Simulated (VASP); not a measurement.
VASP runs on Pb (fcc) share one base input (PBE GGA, plane waves, VASP's PBE PAW potentials (set 64)) and change the settings named in each case.

### KPOINTS
```
K-points
0
Gamma
11 11 11
0 0 0
```

**INCAR**
```
# general
SYSTEM  = Pb
PREC    = Accurate
ENCUT   = 400
LREAL   = .False.
LASPH   = .True.

# electronic loop
EDIFF   = 1E-6
NELM    = 100
ALGO    = Normal
LMAXMIX = 4

# smearing
ISMEAR  = 1
SIGMA   = 0.1

# functional
GGA     = PE

# ions
ISIF    = 2

# output
LWAVE   = .False.
LCHARG  = .False.
```

**POSCAR**
```
Pb
1
    0.0000000000     2.5245000000     2.5245000000
    2.5245000000     0.0000000000     2.5245000000
    2.5245000000     2.5245000000     0.0000000000
Pb
1
Direct
  0.0000000000   0.0000000000   0.0000000000
```

POTCAR, in this order: Pb_d (PBE.64 set). Program: vasp_std.

```
change                                    E(σ→0) (eV/atom)  −TS (eV)
----------------------------------------  ----------------  --------
base run                                           -3.5655    0.0000
ISMEAR = 0, NELECT = 13.5, SIGMA = 0.05                [?]   -0.0016
ISMEAR = 0, NELECT = 13.9, SIGMA = 0.05            -4.2219   -0.0009
ISMEAR = 0, NELECT = 13.98, SIGMA = 0.05           -3.6972   -0.0010
ISMEAR = 0, NELECT = 14.02, SIGMA = 0.05           -3.4326   -0.0001
ISMEAR = 0, NELECT = 14.1, SIGMA = 0.05            -2.8873   -0.0018
ISMEAR = 0, NELECT = 14.5, SIGMA = 0.05            -0.0779   -0.0003
```

Task: Fill in the missing entry.

Result: 
- ISMEAR = 0, NELECT = 13.5, SIGMA = 0.05, E(σ→0) (eV/atom): -6.7262

Charged cells carry a uniform compensating background. Their energies depend on the zero chosen for the potential, so the drop on removing electrons doesn't mean that the charged crystal is more stable. The small jumps in −TS between charges are mostly scatter from the finite k-mesh. Unless said otherwise, spin-orbit coupling is left out, though it shifts the bands of the heavy elements here.

Left out are runs that ran out of time, are held back, or changed the cell or the kind of run, fixed moments of cells without a moment, rows past the twelfth, gaps on odd meshes, pressures of charged cells and columns that move by less than the noise.

The compound is Pb in the fcc structure. The cell was not relaxed at this level.
